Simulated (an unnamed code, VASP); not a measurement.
# Cross-check of Si (ladder Si chain) between VASP and the unnamed code, part 2 of 2

Aim: how closely do two programs agree when they are given the same cell, functional and k mesh? The structure shown is the start of the unnamed-code relaxation below; VASP solves that cell, so the two are compared at the walk's first step.

VASP 6.6.1 and the unnamed code.

So far. Step 7 (Differences): The forces differ by 20 meV/Å r.m.s., which is 0.8 % of the r.m.s. force of 2.593 eV/Å (both taken over all components). Moments aren't recorded for both runs of this pair, so they may hold unlike magnetic states.

## Step 8: unnamed code: relaxation, RPBE

Level of this step: the unnamed code beside VASP: Kohn-Sham DFT, plane waves, RPBE (unnamed code).

The two programs are compared at the cell with which this relaxation starts, whose forces are those of its first step.

The structure compared here is the start of the unnamed-code relaxation; VASP solves that cell, so the two are compared at the walk's first step.

The input, input.yaml:

```yaml
crystal:
  lattice:
    - [9.0, 0.0, 0.0]
    - [0.0, 7.5, 0.0]
    - [0.0, 0.0, 2.17227]
  atoms:
    - { symbol: Si, position: [0.396893333, 0.5, 0.0], spin: 0.3 }
    - { symbol: Si, position: [0.603106667, 0.5, 0.5], spin: 0.3 }
magnetization:
  spin_polarized: true
kpoints:
  mp_grid: { grid: [1, 1, 37] }
scf:
  occupations: { method: fermi_dirac, width: 0.05 }
hamiltonian:
  xc: rpbe
relax:
  cell: { fix: [a, b, alpha, beta, gamma] }
  max_steps: 60
```

Started as:

```
dft run input.yaml --threads 4 --pin off --max-ram 8192MiB --backend cpu --events-out ev --progress --plain --runs-dir out
```

Numbers of over 12 decimals in the logs are rounded to 6 here.

Output:

```text
[...]
Crystal: 2 atoms, lattice volume = 146.628 Å³
Basis set: ecut = 420 eV, 2909 PW (Γ), exchange–correlation on 128×108×30 points (8 copies of the dense FFT grid, shifted against one another)
Bands: 9, of which v1, the nominal top of the filled ones, is band 4 counted from 1 (3 counted from 0)
Symmetry: 8 space group operations
[...]
0.000000       0.000000       0.000732
  P = ⅓ Tr σ = -0.0267 GPa (-0.267 kbar)
--- Relaxed structure (9 steps of the walk, 9 accepted, 2 SCFs on fresh bases) ---
[...]
cell:  # Å, volume = 169.0979 Å³
    - [9.0, 0.0, 0.0]
    - [0.0, 7.5, 0.0]
    - [0.0, 0.0, 2.505154]
  atoms:
    - { symbol: Si, position: [0.383833, 0.5, 0.0] }
    - { symbol: Si, position: [0.616167, 0.5, 0.500000] }
[key lines of the parts left out:]
SCF converged after 4 iterations
Magnetization: 0.0000 μB (4.0000 up, 4.0000 down)
Free energy (F): -1275.478304 eV
Fermi energy:    -1.751318 eV
```

It took 15 s on 4 threads of Arm Neoverse V1, shared host.

## Step 9: VASP: single point, RPBE, start cell

The same cell, functional, mesh and smearing now go to VASP, with its own data sets.

The input, INCAR:

```
SYSTEM = Si
PREC = Accurate
ENCUT = 400
EDIFF = 1E-06
NELM = 200
ISMEAR = -1
SIGMA = 0.05
LREAL = .FALSE.
ALGO = Normal
GGA = RP
NBANDS = 11
ISPIN = 2
MAGMOM = 0 0
LORBIT = 11
LWAVE = .FALSE.
LCHARG = .FALSE.
ISIF = 2
LASPH = .TRUE.
GGA_COMPAT = .FALSE.
KPAR = 2
```

The input, POSCAR:

```
Si
1.0
    9.0000000000      0.0000000000      0.0000000000
    0.0000000000      7.5000000000      0.0000000000
    0.0000000000      0.0000000000      2.1722700000
Si
2
Direct
    0.3968933333      0.5000000000      0.0000000000
    0.6031066667      0.5000000000      0.5000000000
```

The input, KPOINTS:

```
Automatic mesh
0
Gamma
1 1 37
0 0 0
```

Potentials, in the order of the species: Si (PBE family, release 64).

Started as:

```
mpirun -np 2 vasp_std
```

Output:

```text
[banner, memory and clock lines left out]
running    2 mpi-ranks, on    1 nodes
[...]
|                                                                             |
|               ----> ADVICE to this user running VASP <----                  |
|                                                                             |
|     You enforced a specific xc type in the INCAR file but a different       |
|     [... a line on the potential file left out ...]
|     I HOPE YOU KNOW WHAT YOU ARE DOING!                                     |
|                                                                             |

 LDA part: xc-table for (Slater+PW92), standard interpolation
 POSCAR, INCAR and KPOINTS ok, starting setup
[...]
entering main loop
       N       E                     dE             d eps       ncg     rms          rms(c)
DAV:   1     0.267113558535E+02    0.26711E+02   -0.24633E+03   836   0.406E+02
DAV:   2    -0.636091836359E+01   -0.33072E+02   -0.29783E+02  1245   0.787E+01
DAV:   3    -0.795554966031E+01   -0.15946E+01   -0.15381E+01  1048   0.190E+01
DAV:   4    -0.798798767559E+01   -0.32438E-01   -0.32425E-01  1244   0.354E+00
[...]
DAV:  16    -0.676263130206E+01   -0.17575E-04   -0.49741E-06   958   0.150E-02    0.222E-03
DAV:  17    -0.676263849615E+01   -0.71941E-05   -0.33670E-06   878   0.117E-02    0.145E-03
DAV:  18    -0.676263864258E+01   -0.14643E-06   -0.12888E-06   918   0.859E-03
   1 F= -.67626386E+01 E0= -.67543387E+01  d E =-.165999E-01  mag=     0.0000
```

Hardware: 2 MPI ranks of AMD EPYC 7571, shared host.

From OUTCAR (step 9):

```text
  Total        8.4301750      0.1443198     12.4400607      0.0000000      0.0000000      0.0000000
  in kB       92.1148391      1.5769537    135.9300589      0.0000000      0.0000000      0.0000000
  external PRESSURE =      76.5406172 kB  Pullay stress =       0.0000000 kB

 POSITION                                       TOTAL-FORCE (eV/Angst)
 -----------------------------------------------------------------------------------
      3.57204      3.75000      0.00000        -4.618553      0.000000      0.000000
      5.42796      3.75000      1.08614         4.618553      0.000000      0.000000
 -----------------------------------------------------------------------------------
    total drift:                                0.000000     -0.000000     -0.000000

  FREE ENERGIE OF THE ION-ELECTRON SYSTEM (eV)
  ---------------------------------------------------
  free  energy   TOTEN  =        -6.7626386426 eV

  energy  without entropy=       -6.7460387166  energy(sigma->0) =       -6.75433868

[... 3 parts as in an earlier step ...]

[... 1 further part left out ...]
[key lines of the parts left out:]
E-fermi :  -1.4538
```

## Step 10: Differences

What differs besides the data sets and the points named for the pairs above, as far as they apply: the unnamed code makes its cores anew for this functional, VASP keeps those of its PBE data sets. Total energies have different zeros and are not compared.

Forces (eV/Å; atoms numbered as in POSCAR):

| atom | unnamed code x, y, z | VASP x, y, z |
| --- | --- | --- |
| Si1 | -4.694, 0.000, 0.000 | -4.619, 0.000, 0.000 |
| Si2 | 4.694, 0.000, 0.000 | 4.619, 0.000, 0.000 |

The forces differ by 43 meV/Å r.m.s., which is 1.6 % of the r.m.s. force of 2.667 eV/Å (both taken over all components). Moments aren't recorded for both runs of this pair, so they may hold unlike magnetic states.

## Step 11: What came out

| Property | Result |
| --- | --- |
| r.m.s. force difference (single point, PBE, start cell, pair 1) | 0.76 % of the r.m.s. force |
| r.m.s. force difference (single point, PBE, start cell, pair 2) | 0.76 % of the r.m.s. force |
| r.m.s. force difference (single point, RPBE, start cell) | 1.6 % of the r.m.s. force |

The r.m.s. force difference is 1.6 % of the r.m.s. force (single point, RPBE, start cell), within the 3 % picked in this series as the mark of a large difference. Pairs 1 and 2 hold one cell, so they aren't independent. 7 further pairs of this series are not shown here. How closely two codes agree says nothing of how well the functional describes the real material.

[Lines on the potential files, build, host, timing and source positions are cut from VASP's logs without a mark.]

[Logs are printed without paths, hosts, clocks, repeated set-up lines and the standing remarks that a program may print on its own settings, such as how far it seeks lower states.]

[Hosts, paths, dates, database ids (printed as entryN), source tags and the programs' standing remarks are cut or masked in the printed files.]

[VASP runs that did not converge can be left out without a line of their own.]
